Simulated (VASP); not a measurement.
# RbPrSe2 (R-3m) in VASP: notebook

RbPrSe2 is run at these levels: r2SCAN+U; tasks: single point.

All numbers are computed with VASP 6.6.1; they aren't measurements. Logs are shortened: lines on timing, memory, paths and dates and some standing lists are left out, and cuts for length are marked.

### Step 1. The cell of the first run

Symmetry: R-3m, No. 166, trigonal system. Conventional cell: a = 4.350 Å, b = 4.350 Å, c = 23.686 Å, α = 90.00°, β = 90.00°, γ = 120.00°. Within 4.7 Å of Rb (site symmetry -3m) lie 6 Se at 3.45 Å and 6 Rb at 4.35 Å and 6 Pr at 4.68 Å. Within 3.9 Å of Pr (site symmetry -3m) lie 6 Se at 2.97 Å. Se (site symmetry 3m) has 3 Pr at 2.97 Å and 3 Rb at 3.45 Å and 3 Se at 4.03 Å within 4.1 Å.

### Step 2. Single point, r2SCAN+U, collinear spin, ferromagnetic start

POSCAR

```
RbPrSe2
1.0
    2.1747828600      1.2556114700      7.8952916800
   -2.1747828600      1.2556114700      7.8952916800
    0.0000000000     -2.5112229400      7.8952916800
Rb Pr Se
1 1 2
Direct
    0.5000000000      0.5000000000      0.5000000000
    0.0000000000      0.0000000000      0.0000000000
    0.2667000000      0.2667000000      0.2667000000
    0.7333000000      0.7333000000      0.7333000000
```

INCAR.step1

```
ALGO     = Normal         # electronic algorithm
EDIFF    = 1E-4           # SCF threshold, eV
ENCUT    = 520            # plane-wave cutoff, eV
GGA      = PE             # functional
ISMEAR   = 0              # smearing method
ISPIN    = 2              # spin polarisation
LASPH    = True           # aspherical terms in the spheres
LCHARG   = False          # write CHGCAR
LDAU     = True           # DFT+U
LDAUJ    = 0 0.5 0      
LDAUL    = -1 3 -1        # shell
LDAUTYPE = 1            
LDAUU    = 0 4 0          # U, eV
LMAXMIX  = 6              # l up to which the mixer works
LREAL    = False          # projectors in reciprocal space
LWAVE    = True           # write WAVECAR
MAGMOM   = 0 2 0 0        # initial moments
NBANDS   = 29             # bands
NELM     = 150            # most SCF steps
PREC     = Accurate       # precision mode
SIGMA    = 0.05           # smearing width, eV
```

INCAR.step2

```
ALGO     = Normal         # electronic algorithm
EDIFF    = 1E-6           # SCF threshold, eV
ENCUT    = 520            # plane-wave cutoff, eV
ISIF     = 2              # what is computed and relaxed
ISMEAR   = 0              # smearing method
ISPIN    = 2              # spin polarisation
ISTART   = 1            
LASPH    = True           # aspherical terms in the spheres
LCHARG   = False          # write CHGCAR
LDAU     = True           # DFT+U
LDAUJ    = 0 0.5 0      
LDAUL    = -1 3 -1        # shell
LDAUPRINT= 1            
LDAUTYPE = 1            
LDAUU    = 0 4 0          # U, eV
LMAXMIX  = 6              # l up to which the mixer works
LMIXTAU  = True         
LORBIT   = 11             # projections on sites
LREAL    = False          # projectors in reciprocal space
LWAVE    = False          # write WAVECAR
MAGMOM   = 0 2 0 0        # initial moments
METAGGA  = R2SCAN         # meta-GGA
NBANDS   = 29             # bands
NELM     = 150            # most SCF steps
PREC     = Accurate       # precision mode
SIGMA    = 0.05           # smearing width, eV
```

KPOINTS

```
k-points
0
Gamma
  5 5 5
```

Potentials or basis: VASP PAW PBE potentials, release 64 (Rb_sv, Pr, Se).

Run with:

```sh
> cat potpaw_PBE.64/Rb_sv/POTCAR potpaw_PBE.64/Pr/POTCAR potpaw_PBE.64/Se/POTCAR > POTCAR
> cp INCAR.step1 INCAR
> mpirun -np 1 vasp_std > vasp.out
> cp INCAR.step2 INCAR
> mpirun -np 1 vasp_std > vasp.out
```

OUTCAR:

```text
EDIFF = 1E-6
   ENCUT = 520
   ISIF = 2
   ISMEAR = 0
   ISPIN = 2
   ISTART = 1
   LASPH = True
   LORBIT = 11
   LREAL = False
   METAGGA = R2SCAN
   NELM = 150
   PREC = Accurate

 ion  position               nearest neighbor table
   1  0.500  0.500  0.500-   3 3.45   3 3.45   4 3.45   4 3.45   3 3.45   4 3.45   2 4.68   2 4.68
                             2 4.68   2 4.68   2 4.68   2 4.68
   2  0.000  0.000  0.000-   4 2.97   4 2.97   3 2.97   3 2.97   4 2.97   3 2.97   1 4.68   1 4.68
                             1 4.68   1 4.68   1 4.68   1 4.68
   3  0.267  0.267  0.267-   2 2.97   2 2.97   2 2.97   1 3.45   1 3.45   1 3.45
   4  0.733  0.733  0.733-   2 2.97   2 2.97   2 2.97   1 3.45   1 3.45   1 3.45

  LATTYP: Found a trigonal (rhomboedric) cell.
 ALAT       =     8.2850390080
 COS(alpha) =     0.8621925540

  Lattice vectors:

 A1 = (   2.1747828600,   1.2556114700,   7.8952916800)
 A2 = (  -2.1747828600,   1.2556114700,   7.8952916800)
 A3 = (   0.0000000000,  -2.5112229400,   7.8952916800)

Analysis of symmetry for initial positions (statically):
=====================================================================
 Subroutine PRICEL returns:
 Original cell was already a primitive cell.

 Routine SETGRP: Setting up the symmetry group for a
 trigonal (rhombohedral) supercell.

 Subroutine GETGRP returns: Found 12 space group operations
 (whereof 12 operations were pure point group operations)
 out of a pool of 12 trial point group operations.

The static configuration has the point symmetry D_3d.

Analysis of symmetry for dynamics (positions and initial velocities):
=====================================================================
 Subroutine PRICEL returns:
 Original cell was already a primitive cell.

 Routine SETGRP: Setting up the symmetry group for a
 trigonal (rhombohedral) supercell.

 Subroutine GETGRP returns: Found 12 space group operations
 (whereof 12 operations were pure point group operations)
 out of a pool of 12 trial point group operations.

The dynamic configuration has the point symmetry D_3d.

Analysis of structural, dynamic, and magnetic symmetry:
=====================================================================
 Subroutine PRICEL returns:
 Original cell was already a primitive cell.

 Routine SETGRP: Setting up the symmetry group for a
 trigonal (rhombohedral) supercell.

 Subroutine GETGRP returns: Found 12 space group operations
 (whereof 12 operations were pure point group operations)
 out of a pool of 12 trial point group operations.

The overall configuration has the point symmetry D_3d.

 Subroutine INISYM returns: Found 12 space group operations
 (whereof 12 operations are pure point group operations),
 and found     1 'primitive' translations

----------------------------------------------------------------------------------------

                                     Primitive cell

  volume of cell :     129.3572

  direct lattice vectors                    reciprocal lattice vectors
[... 140 lines left out ...]
  0.0000  0.0000 -0.0000 -0.0000  0.0000  0.0000  0.9645

spin component  2

  0.0063 -0.0000  0.0000 -0.0061  0.0000 -0.0000  0.0000
 -0.0000  0.0079 -0.0000  0.0000  0.0010  0.0000  0.0000
  0.0000 -0.0000  0.0028 -0.0000 -0.0000  0.0010  0.0000
 -0.0061  0.0000 -0.0000  0.0060 -0.0000  0.0000  0.0000
  0.0000  0.0010 -0.0000 -0.0000  0.0028 -0.0000  0.0000
 -0.0000  0.0000  0.0010  0.0000 -0.0000  0.0079  0.0000
  0.0000  0.0000  0.0000  0.0000  0.0000  0.0000  0.0020

 occupancies and eigenvectors

  o =  0.0001  v =  0.0000  0.0000  0.0000  0.0000  0.0000  0.0000  0.0000  0.6969 -0.0000 -0.0000  0.7172  0.0000 -0.0000  0.0000      0.0000  0.0000  0.0000  0.0000  0.0000  0.0000  0.0000  0.0000  0.0000  0.0000  0.0000  0.0000  0.0000  0.0000
  o =  0.0002  v =  0.7234 -0.0000 -0.0000  0.6905  0.0000 -0.0000 -0.0000  0.0000  0.0000  0.0000  0.0000  0.0000  0.0000  0.0000      0.0000  0.0000  0.0000  0.0000  0.0000  0.0000  0.0000  0.0000  0.0000  0.0000  0.0000  0.0000  0.0000  0.0000
  o =  0.0020  v =  0.0000  0.0000  0.0000  0.0000  0.0000  0.0000  0.0000  0.0000  0.0000 -0.0000  0.0000 -0.0000  0.0000  1.0000      0.0000  0.0000  0.0000  0.0000  0.0000  0.0000  0.0000  0.0000  0.0000  0.0000  0.0000  0.0000  0.0000  0.0000
  o =  0.0026  v =  0.0000  0.0000  0.0000  0.0000  0.0000  0.0000  0.0000 -0.0000 -0.1915  0.0000  0.0000  0.9815 -0.0000  0.0000      0.0000  0.0000  0.0000  0.0000  0.0000  0.0000  0.0000  0.0000  0.0000  0.0000  0.0000  0.0000  0.0000  0.0000
  o =  0.0026  v =  0.0000  0.0000  0.0000  0.0000  0.0000  0.0000  0.0000 -0.0000  0.0000  0.9815  0.0000 -0.0000 -0.1915 -0.0000      0.0000  0.0000  0.0000  0.0000  0.0000  0.0000  0.0000  0.0000  0.0000  0.0000  0.0000  0.0000  0.0000  0.0000
  o =  0.0057  v = -0.0000 -0.9109  0.0000  0.0000  0.4127 -0.0000 -0.0000  0.0000  0.0000  0.0000  0.0000  0.0000  0.0000  0.0000      0.0000  0.0000  0.0000  0.0000  0.0000  0.0000  0.0000  0.0000  0.0000  0.0000  0.0000  0.0000  0.0000  0.0000
  o =  0.0057  v =  0.0000 -0.0000 -0.4127 -0.0000  0.0000  0.9109 -0.0000  0.0000  0.0000  0.0000  0.0000  0.0000  0.0000  0.0000      0.0000  0.0000  0.0000  0.0000  0.0000  0.0000  0.0000  0.0000  0.0000  0.0000  0.0000  0.0000  0.0000  0.0000
  o =  0.0081  v =  0.0000  0.0000  0.0000  0.0000  0.0000  0.0000  0.0000  0.0000  0.9815  0.0000 -0.0000  0.1915  0.0000  0.0000      0.0000  0.0000  0.0000  0.0000  0.0000  0.0000  0.0000  0.0000  0.0000  0.0000  0.0000  0.0000  0.0000  0.0000
  o =  0.0081  v =  0.0000  0.0000  0.0000  0.0000  0.0000  0.0000  0.0000  0.0000 -0.0000  0.1915 -0.0000 -0.0000  0.9815  0.0000      0.0000  0.0000  0.0000  0.0000  0.0000  0.0000  0.0000  0.0000  0.0000  0.0000  0.0000  0.0000  0.0000  0.0000
  o =  0.0108  v =  0.6905 -0.0000  0.0000 -0.7234  0.0000 -0.0000 -0.0000  0.0000  0.0000  0.0000  0.0000  0.0000  0.0000  0.0000      0.0000  0.0000  0.0000  0.0000  0.0000  0.0000  0.0000  0.0000  0.0000  0.0000  0.0000  0.0000  0.0000  0.0000
  o =  0.0122  v =  0.0000  0.0000  0.0000  0.0000  0.0000  0.0000  0.0000 -0.7172  0.0000 -0.0000  0.6969 -0.0000  0.0000  0.0000      0.0000  0.0000  0.0000  0.0000  0.0000  0.0000  0.0000  0.0000  0.0000  0.0000  0.0000  0.0000  0.0000  0.0000
  o =  0.5791  v =  0.0000 -0.4127  0.0000 -0.0000 -0.9109  0.0000  0.0000  0.0000  0.0000  0.0000  0.0000  0.0000  0.0000  0.0000      0.0000  0.0000  0.0000  0.0000  0.0000  0.0000  0.0000  0.0000  0.0000  0.0000  0.0000  0.0000  0.0000  0.0000
  o =  0.5791  v =  0.0000  0.0000  0.9109  0.0000  0.0000  0.4127 -0.0000  0.0000  0.0000  0.0000  0.0000  0.0000  0.0000  0.0000      0.0000  0.0000  0.0000  0.0000  0.0000  0.0000  0.0000  0.0000  0.0000  0.0000  0.0000  0.0000  0.0000  0.0000
  o =  0.9645  v =  0.0000 -0.0000  0.0000  0.0000 -0.0000 -0.0000 -1.0000  0.0000  0.0000  0.0000  0.0000  0.0000  0.0000  0.0000      0.0000  0.0000  0.0000  0.0000  0.0000  0.0000  0.0000  0.0000  0.0000  0.0000  0.0000  0.0000  0.0000  0.0000

 number of electron      33.9999999 magnetization       2.0000704

 Free energy of the ion-electron system (eV)
  ---------------------------------------------------
  ext. energy  EPLUGINS =         0.00000000
  ---------------------------------------------------
  free energy    TOTEN  =       -80.89579495 eV

  energy without entropy =      -80.88622416  energy(sigma->0) =      -80.89100955

 E-fermi :   1.9644     XC(G=0):  -9.0609

 val. band max:        1.9408107026   @ k =  -0.4000   0.2000   0.0000
 cond. band min:       1.9710973257   @ k =  -0.2000   0.2000   0.0000
 fundamental gap:      0.0302866230
 Fermi energy:         1.9643685800

 spin component 1

 k-point     1 :       0.0000    0.0000    0.0000
  band No.  band energies     occupation
      1     -34.1141      1.00000
      2     -25.1126      1.00000
      3     -15.9930      1.00000
      4     -15.4894      1.00000
      5     -15.4894      1.00000
      6     -10.0643      1.00000
[... 597 lines left out ...]
     28       7.7696      0.00000
     29       8.2601      0.00000
 Fermi energy:         1.9643685800

 spin component 2

 k-point     1 :       0.0000    0.0000    0.0000
  band No.  band energies     occupation
      1     -33.0203      1.00000
      2     -25.1147      1.00000
      3     -15.4056      1.00000
      4     -14.6558      1.00000
      5     -14.6558      1.00000
      6     -10.1579      1.00000
[... 597 lines left out ...]
     28       8.2883      0.00000
     29       8.3119      0.00000

------------------------ aborting loop because EDIFF is reached ----------------------------------------

  FORCE on cell =-STRESS in cart. coord.  units (eV):
  Direction    XX          YY          ZZ          XY          YZ          ZX
  --------------------------------------------------------------------------------------
  -------------------------------------------------------------------------------------
  Total        1.2748478      1.2748478      1.7962409      0.0000000      0.0000000      0.0000000
  in kB       15.7898615     15.7898615     22.2476711      0.0000000      0.0000000      0.0000000
  external PRESSURE =      17.9424647 kB  Pullay stress =       0.0000000 kB

 VOLUME and BASIS-vectors are now :
 -----------------------------------------------------------------------------
  energy-cutoff  :      520.00
  volume of cell :      129.36
      direct lattice vectors                 reciprocal lattice vectors
     2.174782860  1.255611470  7.895291680     0.229908010  0.132737452  0.042219255
    -2.174782860  1.255611470  7.895291680    -0.229908010  0.132737452  0.042219255
     0.000000000 -2.511222940  7.895291680     0.000000000 -0.265474903  0.042219255

 POSITION                                       TOTAL-FORCE (eV/Angst)
 -----------------------------------------------------------------------------------
      0.00000      0.00000     11.84294         0.000000      0.000000      0.000000
      0.00000      0.00000      0.00000        -0.000000     -0.000000      0.000000
      0.00000      0.00000      6.31702         0.000000     -0.000000     -0.405895
      0.00000      0.00000     17.36885         0.000000      0.000000      0.405895
 -----------------------------------------------------------------------------------
    total drift:                                0.000000     -0.000000      0.000000

  FREE ENERGIE OF THE ION-ELECTRON SYSTEM (eV)
  ---------------------------------------------------
  free  energy   TOTEN  =       -80.8957949487 eV

  energy  without entropy=      -80.8862241564  energy(sigma->0) =      -80.89100955

 total charge

# of ion       s       p       d       f       tot
--------------------------------------------------
    1        1.945   5.406   0.029   0.000   7.380
    2        1.979   5.406   0.403   2.177   9.965
    3        1.437   2.511   0.008   0.000   3.956
    4        1.437   2.511   0.008   0.000   3.956
--------------------------------------------------
tot          6.798  15.834   0.448   2.177  25.257

 magnetization (x)

# of ion       s       p       d       f       tot
--------------------------------------------------
    1       -0.000  -0.001  -0.001   0.000  -0.002
    2       -0.028  -0.088   0.027   2.107   2.018
    3       -0.002  -0.076   0.001   0.000  -0.077
    4       -0.002  -0.076   0.001   0.000  -0.077
--------------------------------------------------
tot         -0.033  -0.240   0.028   2.107   1.862
```

Wall time 43 min (1 thread of Intel Xeon 6975P-C (Granite Rapids), shared host); peak memory 0.94 GiB.

What came out:

| Property | Result |
| --- | --- |
| Free energy | -80.8958 eV |
| Pressure | 1.8 GPa |
| Largest force | 0.406 eV/Å |
| Band gap on the k mesh | zero (filled and empty bands overlap) |
| Net moment | 2.00 μB per cell |
| Site moments | Rb -0.00; Pr +2.02; Se -0.08 μB |
| Valence electrons inside the program's atomic spheres | Rb 7.38; Pr 9.96; Se 3.96 |

Forces in eV/Å, atoms in the order of the input:
```
Rb   0.000  0.000  0.000
Pr   0.000  0.000  0.000
Se   0.000  0.000 -0.406
Se   0.000  0.000  0.406
```

Eigenvalues of the final occupation matrices:
```tsv
site	spin	trace	eigenvalues
site 2 f	1	2.15	0.00 0.01 0.01 0.01 0.58 0.58 0.96
site 2 f	2	0.04	0.00 0.00 0.00 0.00 0.01 0.01 0.01
```

Caveat: the magnetic or orbital state may not be the lowest; the PAW data sets were made with another functional, which shifts forces and pressure a little; spin-orbit coupling is left out, which moves the levels of the heavy elements. The state reached can hang on the start; a lower one may exist.

### Step 3. Single point, r2SCAN+U, collinear spin, ferromagnetic start

POSCAR is that of step 2.

INCAR.step1

```
PREC = Accurate
ENCUT = 520
ISMEAR = 0
SIGMA = 0.05
LREAL = False
LASPH = True
NELM = 150
ISPIN = 2
MAGMOM = 0 2.2 -0.03 -0.03
LMAXMIX = 6
LDAU = True
LDAUTYPE = 1
LDAUL = -1 3 -1
LDAUU = 0 4 0
LDAUJ = 0 0.5 0
NBANDS = 29
GGA = PE
ALGO = Normal
EDIFF = 1E-4
LWAVE = True
LCHARG = False
```

INCAR.step2

```
PREC = Accurate
ENCUT = 520
EDIFF = 1E-6
ISMEAR = 0
SIGMA = 0.05
LREAL = False
LASPH = True
NELM = 150
ALGO = Normal
ISIF = 2
LWAVE = False
LCHARG = False
ISPIN = 2
MAGMOM = 0 2.2 -0.03 -0.03
LORBIT = 11
LMAXMIX = 6
LDAU = True
LDAUTYPE = 1
LDAUL = -1 3 -1
LDAUU = 0 4 0
LDAUJ = 0 0.5 0
LDAUPRINT = 1
METAGGA = R2SCAN
LMIXTAU = True
NBANDS = 29
ISTART = 1
```

KPOINTS

```
regular mesh
0
Gamma
  5 5 5
```

Potentials or basis: VASP PAW PBE potentials, release 64 (Rb_sv, Pr, Se).

Run with:

```sh
> cat potpaw_PBE.64/Rb_sv/POTCAR potpaw_PBE.64/Pr/POTCAR potpaw_PBE.64/Se/POTCAR > POTCAR
> cp INCAR.step1 INCAR
> mpirun -np 1 vasp_std > vasp.out
> cp INCAR.step2 INCAR
> mpirun -np 1 vasp_std > vasp.out
```

It took 40 min on 1 thread of Intel Xeon 6975P-C (Granite Rapids), shared host; peak memory 0.94 GiB.

Results (log left out):

```
Free energy                                           : -80.2480 eV
Pressure                                              : 1.5 GPa
Largest force                                         : 0.357 eV/Å
Band gap on the k mesh                                : zero (filled and empty bands overlap)
Net moment                                            : 0.00 μB per cell
Site moments                                          : Rb -0.00; Pr +0.09; Se -0.04 μB
Valence electrons inside the program's atomic spheres : Rb 7.38; Pr 9.90; Se 3.96
```

Forces on the atoms (eV/Å):
```
Rb   0.000  0.000  0.000
Pr   0.000  0.000  0.000
Se   0.000  0.000 -0.357
Se   0.000  0.000  0.357
```

Stress tensor (GPa, compression positive):
```
1.31 0.00 0.00
0.00 1.31 0.00
0.00 0.00 1.99
```

Levels at points of the mesh, in eV from the Fermi level:
Spin up:
```csv
k point,band 13,band 14,band 15,band 16,band 17,band 18,band 19,band 20,band 21,band 22
"(0.00, 0.00, 0.00)",-1.99,-0.73,-0.73,-0.72,0.26,0.26,3.25,3.25,3.25,3.60
```
Spin down:
```
           k point  band 13  band 14  band 15  band 16  band 17  band 18  band 19  band 20  band 21  band 22
(0.00, 0.00, 0.00)    -2.02    -1.97    -0.56    -0.56    -0.39     3.26     3.26     3.28     3.33     3.49
```

Eigenvalues of the final occupation matrices:
| site | spin | trace | eigenvalues |
| --- | --- | --- | --- |
| site 2 f | 1 | 1.10 | 0.00 0.00 0.01 0.01 0.01 0.54 0.54 |
| site 2 f | 2 | 1.02 | 0.00 0.00 0.00 0.01 0.01 0.01 0.97 |

Caveat: the magnetic or orbital state may not be the lowest; the PAW data sets were made with another functional, which shifts forces and pressure a little; spin-orbit coupling is left out, which moves the levels of the heavy elements. The state reached can hang on the start; a lower one may exist.

The gap in the log of VASP goes by the Fermi energy; the results here count the filled bands.